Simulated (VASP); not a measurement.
Method: PBE GGA, VASP's PBE PAW potentials (set 64) (plane waves; VASP).

Input for VASP

File KPOINTS:
```
kpoints
0
gamma
 14 14 14
```

**INCAR**
```
SYSTEM = TiC
PREC = Accurate; ENCUT = 600; LREAL = .FALSE.
LASPH = .TRUE.
EDIFF = 1E-7; NELM = 100; ALGO = Normal
LMAXMIX = 4
ISMEAR = 1; SIGMA = 0.1
GGA = PE
ISIF = 2
LWAVE = .FALSE.; LCHARG = .FALSE.
```

**POSCAR**
```
TiC
1
   -0.0000000000     2.1671076643     2.1671076643
    2.1671076643     0.0000000000     2.1671076643
    2.1671076643     2.1671076643     0.0000000000
Ti C
1 1
Direct
  0.0000000000   0.0000000000   0.0000000000
  0.4653916595   0.5346083405   0.4653916595
```

POTCAR, in this order: Ti_sv C (PBE.64 set). Program: vasp_std.

Problem. What does the run give for the energy per atom (σ→0), pressure, largest force, band gap (on the k-mesh)?

Solution. 
```yaml
energy per atom (σ→0): -9.304 eV/atom
band gap (on the k-mesh): none (metal, semimetal or under 0.01 eV)
pressure: 2.55 GPa
largest_force: 1.364 eV/Å
```

**OSZICAR**
```
...
DAV:   9    -0.186132551233E+02   -0.41275E-02   -0.13722E-01  6496   0.461E+00    0.817E-01
DAV:  10    -0.186097761345E+02    0.34790E-02   -0.17227E-02  8472   0.189E+00    0.521E-01
DAV:  11    -0.186085653377E+02    0.12108E-02   -0.55497E-03  6392   0.118E+00    0.122E-01
DAV:  12    -0.186085653593E+02   -0.21692E-07   -0.35456E-04  6912   0.254E-01    0.320E-02
DAV:  13    -0.186085488513E+02    0.16508E-04   -0.27788E-05  8544   0.821E-02    0.827E-03
DAV:  14    -0.186085472781E+02    0.15732E-05   -0.13710E-06  6996   0.116E-02    0.239E-03
DAV:  15    -0.186085472871E+02   -0.89692E-08   -0.22703E-07  6228   0.616E-03
   1 F= -.18608547E+02 E0= -.18608502E+02  d E =-.135732E-03
```

The compound is TiC in the rock salt structure. This cell was strained or had an atom moved on purpose.
